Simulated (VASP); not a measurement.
# YSb in VASP 6.6.1, single-point calculation

INCAR

```
NELM = 120
NSW = 0
ISIF = 2
NBANDS = 15
LWAVE = .FALSE.
ENCUT = 520
PREC = Normal
LASPH = .TRUE.
SIGMA = 0.01
LCHARG = .FALSE.
ISMEAR = 0
EDIFF = 1E-7
GGA = PS
LREAL = .FALSE.
IBRION = -1
```

KPOINTS

```
KPOINTS created by Atomic Simulation Environment
0
Gamma
6 6 6
0 0 0
```

POSCAR

```
Y  Sb
 1.0000000000000000
     0.0000000000000000    3.4682596681847486    3.4682596681847486
     3.4682596681847486    0.0000000000000000    3.4682596681847486
     3.4682596681847486    3.4682596681847486    0.0000000000000000
 Y   Sb
   1   1
Cartesian
  0.0000000000000000  0.0000000000000000  0.0000000000000000
  1.7341298340923743  1.7341298340923743  1.7341298340923743
```

The recommended PBE PAW datasets give the neutral cell 16 valence electrons.

Command

```
mpirun -np 1 vasp_std
```

OSZICAR

```
N       E                     dE             d eps       ncg     rms          rms(c)
DAV:   1     0.543642945543E+02    0.54364E+02   -0.67522E+03   480   0.916E+02
DAV:   2    -0.971390512937E+01   -0.64078E+02   -0.59215E+02   635   0.176E+02
DAV:   3    -0.134684323470E+02   -0.37545E+01   -0.37025E+01   737   0.344E+01
DAV:   4    -0.136666237983E+02   -0.19819E+00   -0.19807E+00   675   0.754E+00
DAV:   5    -0.136690236542E+02   -0.23999E-02   -0.23982E-02   702   0.839E-01    0.219E+01
DAV:   6    -0.125606939593E+02    0.11083E+01   -0.15797E+00   564   0.608E+00    0.165E+01
DAV:   7    -0.125045339911E+02    0.56160E-01   -0.92415E-01   657   0.469E+00    0.479E+00
DAV:   8    -0.124843955277E+02    0.20138E-01   -0.29569E-01   550   0.293E+00    0.712E-01
DAV:   9    -0.124775106596E+02    0.68849E-02   -0.17796E-02   536   0.856E-01    0.249E-01
DAV:  10    -0.124771690445E+02    0.34162E-03   -0.39244E-03   614   0.338E-01    0.242E-01
DAV:  11    -0.124771757237E+02   -0.66792E-05   -0.36134E-04   522   0.159E-01    0.113E-01
DAV:  12    -0.124771645807E+02    0.11143E-04   -0.23082E-05   702   0.326E-02    0.280E-02
DAV:  13    -0.124771629323E+02    0.16484E-05   -0.41119E-05   648   0.353E-02    0.138E-02
DAV:  14    -0.124771622961E+02    0.63618E-06   -0.41789E-06   571   0.125E-02    0.117E-02
DAV:  15    -0.124771614886E+02    0.80755E-06   -0.19092E-06   587   0.820E-03    0.295E-03
DAV:  16    -0.124771615503E+02   -0.61759E-07   -0.18080E-07   520   0.267E-03
   1 F= -.12477162E+02 E0= -.12477162E+02  d E =-.953414E-31
```

From OUTCAR

```
k-points           NKPTS =     16   k-points in BZ     NKDIM =     16   number of bands    NBANDS=     15

   NELECT =      16.0000    total number of electrons

   dimension x,y,z NGX =    28 NGY =   28 NGZ =   28
   dimension x,y,z NGXF=    56 NGYF=   56 NGZF=   56

  energy-cutoff  :      520.00
  volume of cell :       83.44
      direct lattice vectors                 reciprocal lattice vectors
     0.000000000  3.468259668  3.468259668    -0.144164523  0.144164523  0.144164523
     3.468259668  0.000000000  3.468259668     0.144164523 -0.144164523  0.144164523
     3.468259668  3.468259668  0.000000000     0.144164523  0.144164523 -0.144164523

 k-points in reciprocal lattice and weights: KPOINTS created by Atomic Simulation Env
   0.00000000  0.00000000  0.00000000       0.005
   0.16666667  0.00000000  0.00000000       0.037
   0.33333333  0.00000000  0.00000000       0.037
   0.50000000  0.00000000  0.00000000       0.019
   0.16666667  0.16666667  0.00000000       0.028
   0.33333333  0.16666667  0.00000000       0.111
   0.50000000  0.16666667  0.00000000       0.111
  -0.33333333  0.16666667  0.00000000       0.111
   ...

 E-fermi :   1.6414

 k-point     1 :       0.0000    0.0000    0.0000
  band No.  band energies     occupation
      1     -40.7536      2.00000
      2     -20.7334      2.00000
      3     -20.7334      2.00000
      4     -20.7334      2.00000
      5      -6.3706      2.00000
      6       1.0372      2.00000
      7       1.0372      2.00000
      8       1.0372      2.00000
      9       4.2636      0.00000
     10       4.2821      0.00000
     11       4.2821      0.00000
     12       7.7043      0.00000
     13       7.7043      0.00000
     14       7.7043      0.00000
     15       8.6692      0.00000

 k-point     2 :       0.1667    0.0000    0.0000
  band No.  band energies     occupation
      1     -40.7533      2.00000
      2     -20.7417      2.00000
      3     -20.7346      2.00000
      4     -20.7346      2.00000
      5      -6.2421      2.00000
      6       0.6055      2.00000
      7       1.1059      2.00000
      8       1.1059      2.00000
      9       4.1925      0.00000
     10       4.1925      0.00000
     11       5.0365      0.00000
     12       6.6078      0.00000
     13       7.4938      0.00000
     14       7.4938      0.00000
     15       8.2249      0.00000

 k-point     3 :       0.3333    0.0000    0.0000
  band No.  band energies     occupation
      1     -40.7527      2.00000
      2     -20.7582      2.00000
      3     -20.7371      2.00000
      4     -20.7371      2.00000
      5      -5.9678      2.00000
      6       0.0454      2.00000
      7       1.2202      2.00000
      8       1.2202      2.00000
      9       4.2609      0.00000
     10       4.2609      0.00000
     11       4.9431      0.00000
     12       6.0666      0.00000
     13       6.5592      0.00000
     14       6.5592      0.00000
     15       8.5632      0.00000

 ...

  Total       -0.6190938     -0.6190938     -0.6190938      0.0000000     -0.0000000      0.0000000
  in kB      -11.8878204    -11.8878204    -11.8878204      0.0000000     -0.0000000      0.0000000
  external PRESSURE =     -11.8878204 kB  Pullay stress =       0.0000000 kB

 POSITION                                       TOTAL-FORCE (eV/Angst)
 -----------------------------------------------------------------------------------
      0.00000      0.00000      0.00000         0.000000      0.000000      0.000000
      1.73413      1.73413      1.73413        -0.000000     -0.000000     -0.000000
 -----------------------------------------------------------------------------------
    total drift:                                0.000000      0.000000      0.000000

  FREE ENERGIE OF THE ION-ELECTRON SYSTEM (eV)
  ---------------------------------------------------
  free  energy   TOTEN  =       -12.4771615503 eV

  energy  without entropy=      -12.4771615503  energy(sigma->0) =      -12.47716155
```

It converged. Results: gap between bands v and c on the k mesh 1.38 eV; least direct gap on the k mesh 1.38 eV; pressure -1.2 GPa. Band v is the last that the valence electrons fill when counted band by band, and c is the next.

On sound settings PBEsol gives a gap of 1.38 eV on its mesh and a pressure of -1.2 GPa for the intended cell.

The run took about 15 s on one core of a shared host (Intel Xeon Platinum 8488C) and held 0.17 GiB at most.
